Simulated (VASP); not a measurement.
## A VASP 6.6.1 single-point calculation on LaAs

INCAR

```
GGA = PE
MAGMOM = -1 1
ENCUT = 520
PREC = Accurate
ISIF = 2
NBANDS = 15
LREAL = .FALSE.
IBRION = -1
NELM = 120
SIGMA = 0.02
ISPIN = 2
EDIFF = 1E-7
ISMEAR = -1
LWAVE = .FALSE.
LCHARG = .FALSE.
LASPH = .TRUE.
NSW = 0
```

KPOINTS

```
KPOINTS created by Atomic Simulation Environment
0
Gamma
2 2 2
0 0 0
```

POSCAR

```
La As
 1.0000000000000000
     0.0000000000000000    3.5113158623000000    3.4001315603000002
     3.5113158623000000    0.0000000000000000    3.4001315603000002
     3.5113158623000000    3.5113158623000000    0.0000000000000000
 La  As
   1   1
Cartesian
  0.0000000000000000  0.0000000000000000  0.0000000000000000
  1.7556579311500005  1.7556579311500005  1.7000657801500001
```

The recommended PBE PAW datasets give the neutral cell 16 valence electrons.

Command

```
mpirun -np 1 vasp_std
```

OSZICAR

```
N       E                     dE             d eps       ncg     rms          rms(c)
DAV:   1     0.142582264260E+03    0.14258E+03   -0.54732E+03   240   0.119E+03
DAV:   2     0.597773603799E+01   -0.13660E+03   -0.12796E+03   296   0.183E+02
DAV:   3    -0.110749085470E+02   -0.17053E+02   -0.16722E+02   323   0.107E+02
DAV:   4    -0.119669282360E+02   -0.89202E+00   -0.88938E+00   473   0.180E+01
DAV:   5    -0.119843584421E+02   -0.17430E-01   -0.17428E-01   324   0.259E+00    0.491E+00
DAV:   6    -0.114837542978E+02    0.50060E+00   -0.24375E+00   352   0.618E+00    0.229E+00
DAV:   7    -0.114310704382E+02    0.52684E-01   -0.47190E-01   387   0.346E+00    0.122E+00
DAV:   8    -0.114451203488E+02   -0.14050E-01   -0.84553E-02   418   0.248E+00    0.747E-01
DAV:   9    -0.114524851815E+02   -0.73648E-02   -0.14994E-02   440   0.128E+00    0.326E-01
DAV:  10    -0.114533853611E+02   -0.90018E-03   -0.43686E-03   358   0.773E-01    0.194E-01
DAV:  11    -0.114535447946E+02   -0.15943E-03   -0.13585E-03   366   0.399E-01    0.781E-02
DAV:  12    -0.114537156632E+02   -0.17087E-03   -0.38508E-04   402   0.157E-01    0.533E-02
DAV:  13    -0.114538763652E+02   -0.16070E-03   -0.32376E-04   330   0.144E-01    0.197E-02
DAV:  14    -0.114538731217E+02    0.32435E-05   -0.46418E-05   409   0.613E-02    0.900E-03
DAV:  15    -0.114538761777E+02   -0.30560E-05   -0.27852E-05   427   0.372E-02    0.570E-03
DAV:  16    -0.114538780375E+02   -0.18598E-05   -0.35186E-06   318   0.150E-02    0.281E-03
DAV:  17    -0.114538780904E+02   -0.52865E-07   -0.13405E-06   409   0.867E-03    0.108E-03
DAV:  18    -0.114538781375E+02   -0.47075E-07   -0.20751E-07   286   0.340E-03
   1 F= -.11453878E+02 E0= -.11453878E+02  d E =-.617584E-11  mag=    -0.0000
```

Standard output (part)

```
POSCAR found type information on POSCAR LaAs
 POSCAR found :  2 types and       2 ions
 LDA part: xc-table for (Slater+PW92), standard interpolation
 POSCAR, INCAR and KPOINTS ok, starting setup
 WAVECAR not read
 entering main loop
```

It converged. Results: pressure -1.4 GPa; magnetic moment of the cell 0.00 μB.

These settings aren't sound, so the numbers aren't properties of the crystal.

On sound settings PBE gives a gap of 1.43 eV on its mesh and a pressure of -2.3 GPa for the intended cell.

The run took about 40 s on one core of a shared host (Intel Xeon Platinum 8488C) and held 0.25 GiB at most.
